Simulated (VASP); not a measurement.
Output of a VASP run:

### OSZICAR
```
...
DAV:  36    -0.188300368939E+02    0.31192E-02   -0.45786E-04 20942   0.326E-01    0.179E+01
DAV:  37    -0.188341637728E+02   -0.41269E-02   -0.80729E-04 22619   0.468E-01    0.174E+01
DAV:  38    -0.188438875417E+02   -0.97238E-02   -0.18329E-03 24183   0.636E-01    0.164E+01
DAV:  39    -0.188590270289E+02   -0.15139E-01   -0.11853E-02 22048   0.139E+00    0.136E+01
DAV:  40    -0.188751844237E+02   -0.16157E-01   -0.54488E-03 23478   0.709E-01    0.120E+01
DAV:  41    -0.188953995887E+02   -0.20215E-01   -0.10887E-02 23177   0.980E-01    0.100E+01
DAV:  42    -0.189178752669E+02   -0.22476E-01   -0.20510E-02 21635   0.100E+00    0.710E+00
DAV:  43    -0.189211875795E+02   -0.33123E-02   -0.30639E-03 26927   0.460E-01    0.644E+00
DAV:  44    -0.189229056732E+02   -0.17181E-02   -0.51598E-04 26456   0.262E-01    0.599E+00
DAV:  45    -0.189233495387E+02   -0.44387E-03   -0.17437E-04 28561   0.158E-01    0.574E+00
DAV:  46    -0.189232159479E+02    0.13359E-03   -0.75145E-05 27548   0.131E-01    0.574E+00
DAV:  47    -0.189256839941E+02   -0.24680E-02   -0.12677E-03 23236   0.450E-01    0.481E+00
DAV:  48    -0.189292826795E+02   -0.35987E-02   -0.28565E-03 23181   0.600E-01    0.352E+00
DAV:  49    -0.189318405118E+02   -0.25578E-02   -0.32592E-03 21733   0.590E-01    0.211E+00
DAV:  50    -0.189328981101E+02   -0.10576E-02   -0.89571E-04 25950   0.291E-01    0.159E+00
DAV:  51    -0.189326527053E+02    0.24540E-03   -0.17116E-03 22047   0.627E-01    0.230E+00
DAV:  52    -0.189329674955E+02   -0.31479E-03   -0.17716E-04 25318   0.179E-01    0.210E+00
DAV:  53    -0.189332226688E+02   -0.25517E-03   -0.12200E-04 22370   0.697E-02    0.192E+00
DAV:  54    -0.189332865055E+02   -0.63837E-04   -0.24722E-05 20628   0.390E-02    0.185E+00
DAV:  55    -0.189332919980E+02   -0.54924E-05   -0.10369E-05 15885   0.419E-02    0.183E+00
DAV:  56    -0.189332852416E+02    0.67564E-05   -0.35859E-04 24839   0.282E-01    0.178E+00
DAV:  57    -0.189332793964E+02    0.58451E-05   -0.22109E-04 27377   0.213E-01    0.179E+00
DAV:  58    -0.189333108854E+02   -0.31489E-04   -0.13687E-05 21856   0.231E-02    0.178E+00
DAV:  59    -0.189331987327E+02    0.11215E-03   -0.20663E-05 16504   0.437E-02    0.184E+00
DAV:  60    -0.189333696882E+02   -0.17096E-03   -0.27299E-04 21618   0.174E-01    0.164E+00
DAV:  61    -0.189341702093E+02   -0.80052E-03   -0.41316E-03 20648   0.419E-01    0.471E-01
DAV:  62    -0.189343326083E+02   -0.16240E-03   -0.24835E-04 23602   0.163E-01    0.448E-01
DAV:  63    -0.189343867378E+02   -0.54130E-04   -0.32969E-05 25615   0.702E-02    0.390E-01
DAV:  64    -0.189343930265E+02   -0.62886E-05   -0.57045E-06 17160   0.376E-02    0.379E-01
DAV:  65    -0.189343958582E+02   -0.28317E-05   -0.45597E-05 16706   0.108E-01    0.356E-01
DAV:  66    -0.189343720644E+02    0.23794E-04   -0.27598E-04 24497   0.235E-01    0.390E-01
DAV:  67    -0.189344300340E+02   -0.57970E-04   -0.18535E-05 25036   0.572E-02    0.379E-01
DAV:  68    -0.189344351380E+02   -0.51040E-05   -0.43268E-06 10030   0.274E-02    0.368E-01
DAV:  69    -0.189344396172E+02   -0.44793E-05   -0.16282E-05  9864   0.588E-02    0.363E-01
DAV:  70    -0.189344490706E+02   -0.94534E-05   -0.34363E-05 12019   0.904E-02    0.366E-01
DAV:  71    -0.189344552957E+02   -0.62252E-05   -0.14334E-05 17048   0.585E-02    0.409E-01
DAV:  72    -0.189344475098E+02    0.77860E-05   -0.47117E-06 15422   0.445E-02    0.402E-01
DAV:  73    -0.189344504813E+02   -0.29715E-05   -0.16257E-06 11365   0.136E-02    0.405E-01
DAV:  74    -0.189344511285E+02   -0.64724E-06   -0.73110E-07  8946   0.105E-02
   1 F= -.18934451E+02 E0= -.18904068E+02  d E =-.607653E-01  mag=    11.6668
```

OUTCAR:
```
------------------------ aborting loop because EDIFF is reached ----------------------------------------
  FORCE on cell =-STRESS in cart. coord.  units (eV):
  Direction    XX          YY          ZZ          XY          YZ          ZX
  --------------------------------------------------------------------------------------
  Total        0.3254971      0.1007555      0.6873115     -0.0170165     -0.0092335      0.0097348
  in kB        8.1660091      2.5277352     17.2431401     -0.4269070     -0.2316493      0.2442260
  external PRESSURE =       9.3122948 kB  Pullay stress =       0.0000000 kB
  volume of cell :       63.86
      direct lattice vectors                 reciprocal lattice vectors
     1.800000000 -3.117691000  0.000000000     0.277777778 -0.160375098  0.000000000
     1.800000000  3.117691000  0.000000000     0.277777778  0.160375098  0.000000000
     0.000000000  0.000000000  5.690000000     0.000000000  0.000000000  0.175746924
 POSITION                                       TOTAL-FORCE (eV/Angst)
 -----------------------------------------------------------------------------------
      1.79298      1.07399      1.42042         0.010428     -0.071705      0.014519
      1.80702     -1.07399      4.26958        -0.010428      0.071705     -0.014519
 -----------------------------------------------------------------------------------
    total drift:                                0.000000      0.000000      0.000000
  FREE ENERGIE OF THE ION-ELECTRON SYSTEM (eV)
  ---------------------------------------------------
  free  energy   TOTEN  =       -18.9344511285 eV

  energy  without entropy=      -18.8736858105  energy(sigma->0) =      -18.90406847

 total charge

# of ion       s       p       d       f       tot
--------------------------------------------------
    1        2.085   5.581   0.492   8.155  16.313
    2        2.085   5.581   0.492   8.155  16.313
--------------------------------------------------
tot          4.171  11.161   0.984  16.310  32.626

 magnetization (x)

# of ion       s       p       d       f       tot
--------------------------------------------------
    1        0.001  -0.042   0.063   5.646   5.667
    2        0.001  -0.042   0.063   5.646   5.667
--------------------------------------------------
tot          0.003  -0.085   0.125  11.291  11.335
```
(Selected blocks of OUTCAR.)

### POSCAR
```
Tb
1
    1.8000000000    -3.1176910000     0.0000000000
    1.8000000000     3.1176910000     0.0000000000
    0.0000000000     0.0000000000     5.6900000000
Tb
2
Direct
  0.3258090000   0.6702920000   0.2496340000
  0.6741910000   0.3297080000   0.7503660000
```

Problem. Reconstruct the remaining input files.

Solution. This is not unique; one that fits is the input of the run itself, PBE GGA, plane waves, VASP's PBE PAW potentials (set 64).

**KPOINTS**
```
Regular mesh
0
Gamma
  8 8 4
0 0 0
```

**INCAR**
```
ALGO  =  Normal
EDIFF  =  1E-6
ENCUT  =  300
GGA  =  PE
ISIF  =  2
ISMEAR  =  0
ISPIN  =  2
LASPH  =  .True.
LCHARG  =  .False.
LMAXMIX  =  6
LORBIT  =  11
LREAL  =  .False.
LWAVE  =  .False.
MAGMOM  =  2*6.0
NELM  =  100
PREC  =  Accurate
SIGMA  =  0.1
SYSTEM  =  Tb
```

POTCAR, in this order: Tb (PBE.64 set). Program: vasp_std.

At this cut-off the stress carries a Pulay error, which pulls relaxed volumes low.

The structure is a typed Tb crystal (P6_3/mmc). The cell was not relaxed at this level, atoms are displaced from their ideal sites.
